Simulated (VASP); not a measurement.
Computed with PBEsol GGA, VASP's PBE PAW potentials (set 64) (plane waves; VASP).

The input files of a VASP run:

**KPOINTS**
```
Automatic mesh
0
Gamma
14 14 7
0 0 0
```

File POSCAR:
```
Tl
1.0
  1.5306542675  -2.6511720562   0.0000000000
  1.5306542675   2.6511720562   0.0000000000
  0.0000000000   0.0000000000   5.0513928440
Tl
2
Cartesian
  1.5306542675   0.8837257862   1.2628482110
  1.5306542675  -0.8837257862   3.7885446330
```

**INCAR**
```
SYSTEM = Tl
PREC = Accurate; ENCUT = 500; LREAL = .False.
LASPH = .True.
EDIFF = 1E-6; NELM = 100; ALGO = Normal
LMAXMIX = 4
ISMEAR = 1; SIGMA = 0.1
GGA = PS
IBRION = 2; NSW = 40; ISIF = 3
EDIFFG = -0.02; PSTRESS = 450
LWAVE = .False.; LCHARG = .False.
```

POTCAR, in this order: Tl_d (PBE.64 set). Program: vasp_std.

Output

### OSZICAR
```
...
DAV:   4    -0.349114787780E+01    0.49846E-05   -0.32765E-04  3699   0.164E-01    0.121E-02
DAV:   5    -0.349114605249E+01    0.18253E-05   -0.15671E-05  3654   0.418E-02    0.656E-03
DAV:   6    -0.349114576364E+01    0.28885E-06   -0.13984E-06  2230   0.111E-02
  10 F= 0.71728045E+01 E0= 0.71731941E+01  d E =-.127799E-02
       N       E                     dE             d eps       ncg     rms          rms(c)
DAV:   1    -0.348244258944E+01    0.87035E-02   -0.12329E+00  3432   0.903E+00    0.836E-01
DAV:   2    -0.345985677517E+01    0.22586E-01   -0.21262E-02  3416   0.154E+00    0.459E-01
DAV:   3    -0.345062173032E+01    0.92350E-02   -0.16851E-02  3515   0.133E+00    0.132E-01
DAV:   4    -0.345058526022E+01    0.36470E-04   -0.13485E-03  3768   0.332E-01    0.258E-02
DAV:   5    -0.345057956398E+01    0.56962E-05   -0.52699E-05  3601   0.756E-02    0.133E-02
DAV:   6    -0.345057884037E+01    0.72361E-06   -0.43310E-06  3466   0.188E-02
  11 F= 0.71720558E+01 E0= 0.71721136E+01  d E =-.202668E-02
       N       E                     dE             d eps       ncg     rms          rms(c)
DAV:   1    -0.347369777492E+01   -0.23118E-01   -0.21283E-01  3422   0.376E+00    0.350E-01
DAV:   2    -0.346969335863E+01    0.40044E-02   -0.37168E-03  3399   0.646E-01    0.192E-01
DAV:   3    -0.346808719834E+01    0.16062E-02   -0.30046E-03  3518   0.560E-01    0.580E-02
DAV:   4    -0.346807850358E+01    0.86948E-05   -0.24251E-04  3746   0.142E-01    0.113E-02
DAV:   5    -0.346807665576E+01    0.18478E-05   -0.13149E-05  3590   0.384E-02    0.607E-03
DAV:   6    -0.346807616785E+01    0.48791E-06   -0.11623E-06  2040   0.104E-02
  12 F= 0.71718102E+01 E0= 0.71721133E+01  d E =-.227229E-02
       N       E                     dE             d eps       ncg     rms          rms(c)
DAV:   1    -0.346416801271E+01    0.39086E-02   -0.13175E-02  3422   0.935E-01    0.873E-02
DAV:   2    -0.346391875761E+01    0.24926E-03   -0.23047E-04  3414   0.161E-01    0.478E-02
DAV:   3    -0.346381965714E+01    0.99100E-04   -0.18485E-04  3520   0.139E-01    0.141E-02
DAV:   4    -0.346381977609E+01   -0.11895E-06   -0.14873E-05  3728   0.350E-02    0.276E-03
DAV:   5    -0.346381971552E+01    0.60570E-07   -0.64791E-07  1760   0.869E-03
  13 F= 0.71717853E+01 E0= 0.71720379E+01  d E =-.229720E-02
       N       E                     dE             d eps       ncg     rms          rms(c)
DAV:   1    -0.346398809480E+01   -0.16832E-03   -0.14372E-03  3411   0.302E-01    0.268E-02
DAV:   2    -0.346396394042E+01    0.24154E-04   -0.17638E-05  3384   0.437E-02    0.152E-02
DAV:   3    -0.346395325615E+01    0.10684E-04   -0.20604E-05  3513   0.457E-02    0.231E-03
DAV:   4    -0.346395331015E+01   -0.53996E-07   -0.11188E-06  1992   0.958E-03
  14 F= 0.71717448E+01 E0= 0.71719778E+01  d E =-.405168E-04
       N       E                     dE             d eps       ncg     rms          rms(c)
DAV:   1    -0.346462534996E+01   -0.67209E-03   -0.12872E-02  3410   0.905E-01    0.803E-02
DAV:   2    -0.346441004373E+01    0.21531E-03   -0.15711E-04  3397   0.131E-01    0.456E-02
DAV:   3    -0.346431288982E+01    0.97154E-04   -0.18612E-04  3508   0.138E-01    0.672E-03
DAV:   4    -0.346431361027E+01   -0.72045E-06   -0.10483E-05  3490   0.288E-02    0.254E-03
DAV:   5    -0.346431361680E+01   -0.65211E-08   -0.19290E-07  1775   0.542E-03
  15 F= 0.71716532E+01 E0= 0.71718212E+01  d E =-.132108E-03
       N       E                     dE             d eps       ncg     rms          rms(c)
DAV:   1    -0.346606986223E+01   -0.17563E-02   -0.51621E-02  3409   0.181E+00    0.160E-01
DAV:   2    -0.346522387800E+01    0.84598E-03   -0.62117E-04  3364   0.260E-01    0.913E-02
DAV:   3    -0.346483311553E+01    0.39076E-03   -0.75098E-04  3503   0.278E-01    0.125E-02
DAV:   4    -0.346483623925E+01   -0.31237E-05   -0.42236E-05  3526   0.581E-02    0.496E-03
DAV:   5    -0.346483622439E+01    0.14860E-07   -0.69104E-07  2247   0.102E-02
  16 F= 0.71716206E+01 E0= 0.71716496E+01  d E =-.164669E-03
       N       E                     dE             d eps       ncg     rms          rms(c)
DAV:   1    -0.346485760786E+01   -0.21369E-04   -0.81122E-03  3399   0.719E-01    0.637E-02
DAV:   2    -0.346472393563E+01    0.13367E-03   -0.98528E-05  3362   0.103E-01    0.364E-02
DAV:   3    -0.346466170284E+01    0.62233E-04   -0.11899E-04  3502   0.110E-01    0.502E-03
DAV:   4    -0.346466227867E+01   -0.57583E-06   -0.66838E-06  3450   0.232E-02
  17 F= 0.71716075E+01 E0= 0.71716911E+01  d E =-.177734E-03
       N       E                     dE             d eps       ncg     rms          rms(c)
DAV:   1    -0.346821151391E+01   -0.35498E-02   -0.52149E-04  3324   0.242E-01    0.289E-02
DAV:   2    -0.346818608442E+01    0.25429E-04   -0.50005E-05  3321   0.735E-02    0.129E-02
DAV:   3    -0.346818225983E+01    0.38246E-05   -0.12895E-05  3282   0.387E-02    0.901E-03
DAV:   4    -0.346818171583E+01    0.54400E-06   -0.11322E-06  1837   0.769E-03
  18 F= 0.71715117E+01 E0= 0.71715933E+01  d E =-.958466E-04
       N       E                     dE             d eps       ncg     rms          rms(c)
DAV:   1    -0.347897402745E+01   -0.10792E-01   -0.46075E-03  3320   0.721E-01    0.861E-02
DAV:   2    -0.347874575663E+01    0.22827E-03   -0.44638E-04  3312   0.220E-01    0.385E-02
DAV:   3    -0.347871189500E+01    0.33862E-04   -0.11513E-04  3339   0.116E-01    0.270E-02
DAV:   4    -0.347870997598E+01    0.19190E-05   -0.10387E-05  3517   0.228E-02    0.452E-03
DAV:   5    -0.347870982424E+01    0.15174E-06   -0.21587E-06  1863   0.156E-02
  19 F= 0.71712587E+01 E0= 0.71713346E+01  d E =-.348803E-03
       N       E                     dE             d eps       ncg     rms          rms(c)
DAV:   1    -0.350068580786E+01   -0.21976E-01   -0.18702E-02  3323   0.145E+00    0.172E-01
DAV:   2    -0.349977121988E+01    0.91459E-03   -0.17864E-03  3311   0.438E-01    0.770E-02
DAV:   3    -0.349963522419E+01    0.13600E-03   -0.46111E-04  3337   0.231E-01    0.539E-02
DAV:   4    -0.349963037440E+01    0.48498E-05   -0.41168E-05  3513   0.454E-02    0.881E-03
DAV:   5    -0.349962925209E+01    0.11223E-05   -0.88621E-06  3378   0.313E-02    0.424E-03
DAV:   6    -0.349962912986E+01    0.12223E-06   -0.23509E-07  1654   0.420E-03
  20 F= 0.71709095E+01 E0= 0.71709739E+01  d E =-.698084E-03
       N       E                     dE             d eps       ncg     rms          rms(c)
DAV:   1    -0.354515452895E+01   -0.45525E-01   -0.74795E-02  3321   0.290E+00    0.345E-01
DAV:   2    -0.354148898465E+01    0.36655E-02   -0.71599E-03  3310   0.875E-01    0.153E-01
DAV:   3    -0.354094388005E+01    0.54510E-03   -0.18447E-03  3338   0.461E-01    0.108E-01
DAV:   4    -0.354092986530E+01    0.14015E-04   -0.16183E-04  3501   0.899E-02    0.169E-02
DAV:   5    -0.354092447285E+01    0.53924E-05   -0.35334E-05  3414   0.627E-02    0.826E-03
DAV:   6    -0.354092413273E+01    0.34012E-06   -0.99527E-07  1786   0.876E-03
  21 F= 0.71708334E+01 E0= 0.71708764E+01  d E =-.774099E-03
       N       E                     dE             d eps       ncg     rms          rms(c)
DAV:   1    -0.352409680190E+01    0.16828E-01   -0.13614E-02  3317   0.124E+00    0.148E-01
DAV:   2    -0.352342105205E+01    0.67575E-03   -0.13224E-03  3310   0.378E-01    0.652E-02
DAV:   3    -0.352332178543E+01    0.99267E-04   -0.33884E-04  3336   0.198E-01    0.457E-02
DAV:   4    -0.352332293520E+01   -0.11498E-05   -0.30698E-05  3498   0.392E-02    0.786E-03
DAV:   5    -0.352332121423E+01    0.17210E-05   -0.64069E-06  3339   0.265E-02    0.375E-03
DAV:   6    -0.352332127558E+01   -0.61353E-07   -0.15523E-07  1642   0.333E-03
  22 F= 0.71707648E+01 E0= 0.71708167E+01  d E =-.842707E-03
```

File OUTCAR:
```
------------------------ aborting loop because EDIFF is reached ----------------------------------------
  FORCE on cell =-STRESS in cart. coord.  units (eV):
  Direction    XX          YY          ZZ          XY          YZ          ZX
  --------------------------------------------------------------------------------------
  Total       10.7044332     10.7044931     10.6977089      0.0000000      0.0000000      0.0000000
  in kB      450.4354000    450.4379209    450.1524433      0.0000000      0.0000000      0.0000000
  external PRESSURE =       0.3419214 kB  Pullay stress =     450.0000000 kB
  volume of cell :       38.08
      direct lattice vectors                 reciprocal lattice vectors
     1.508216914 -2.612315634  0.000000000     0.331517301 -0.191401067  0.000000000
     1.508216914  2.612315634 -0.000000000     0.331517301  0.191401067  0.000000000
    -0.000000000  0.000000000  4.831948461     0.000000000  0.000000000  0.206955850
 POSITION                                       TOTAL-FORCE (eV/Angst)
 -----------------------------------------------------------------------------------
      1.50822      0.87077      1.20799         0.000000      0.000000      0.000000
      1.50822     -0.87077      3.62396        -0.000000     -0.000000     -0.000000
 -----------------------------------------------------------------------------------
    total drift:                                0.000000      0.000340      0.000006
  FREE ENERGIE OF THE ION-ELECTRON SYSTEM (eV)
  ---------------------------------------------------
  free  energy   TOTEN  =        -3.5233212756 eV

  energy  without entropy=       -3.5231655469  energy(sigma->0) =       -3.52326937
  enthalpy is  TOTEN    =         7.1707648391 eV   P V=       10.6940861147

 reached required accuracy - stopping structural energy minimisation
```
(Selected blocks of OUTCAR.)

File CONTCAR:
```
Tl
   1.00000000000000
     1.5082169142986608   -2.6123156342824223    0.0000000000000000
     1.5082169142986608    2.6123156342824223   -0.0000000000000000
    -0.0000000000000000    0.0000000000000000    4.8319484608730905
  Tl
     2
Direct
     0.3333330000000032    0.6666669999999968    0.2500000000000000
     0.6666669999999968    0.3333330000000032    0.7500000000000000
```

### OUTCAR
```
 val. band max:       11.9843411454   @ k =   0.2857   0.2143   0.4286

 cond. band min:      12.0574146247   @ k =   0.4286   0.1429   0.1429


 Fermi energy:        11.9890242964

 k-point     1 :       0.0000    0.0000    0.0000
  band No.  band energies     occupation
      1      -1.8562      2.00000
      2      -1.7122      2.00000
      3      -0.7458      2.00000
      4      -0.7079      2.00000
      5      -0.7079      2.00000
      6      -0.5468      2.00000
      7      -0.5468      2.00000
      8      -0.3655      2.00000
      9      -0.3655      2.00000
     10       0.4895      2.00000
     11       0.4895      2.00000
     12       6.8200      2.00000
     13       7.0758      2.00000
     14      22.4393      0.00000
     15      22.8152      0.00000
     16      22.8152      0.00000
     17      24.4067      0.00000

 k-point     2 :       0.0714    0.0000    0.0000
  band No.  band energies     occupation
      1      -1.7279      2.00000
      2      -1.6526      2.00000
      3      -0.8179      2.00000
      4      -0.6520      2.00000
      5      -0.6253      2.00000
      6      -0.5558      2.00000
      7      -0.4954      2.00000
      8      -0.4055      2.00000
      9      -0.3949      2.00000
     10       0.4002      2.00000
     11       0.5025      2.00000
     12       7.0633      2.00000
     13       7.1287      2.00000
     14      21.0966      0.00000
     15      22.0585      0.00000
     16      22.4578      0.00000
     17      24.5403      0.00000

 k-point     3 :       0.1429    0.0000    0.0000
  band No.  band energies     occupation
      1      -1.5165      2.00000
      2      -1.4090      2.00000
      3      -0.8676      2.00000
      4      -0.5893      2.00000
      5      -0.5311      2.00000
      6      -0.4920      2.00000
      7      -0.4720      2.00000
      8      -0.4311      2.00000
      9      -0.3483      2.00000
     10       0.1936      2.00000
     11       0.5342      2.00000
...
```

Energy and stress use the plane-wave basis of the starting cell. Unless said otherwise, spin-orbit coupling is left out, though it shifts the bands of the heavy elements here.

The crystal is Tl in the hcp structure. This run relaxes it under an external pressure of 45 GPa, where real thallium is fcc, so the hcp cell is a hypothetical one at this pressure. It is a metal: the printed "val. band max" and "cond. band min" are only the mesh's levels next to the Fermi energy, not the edges of a gap. Symmetry was kept, so distortions that lower it aren't found.
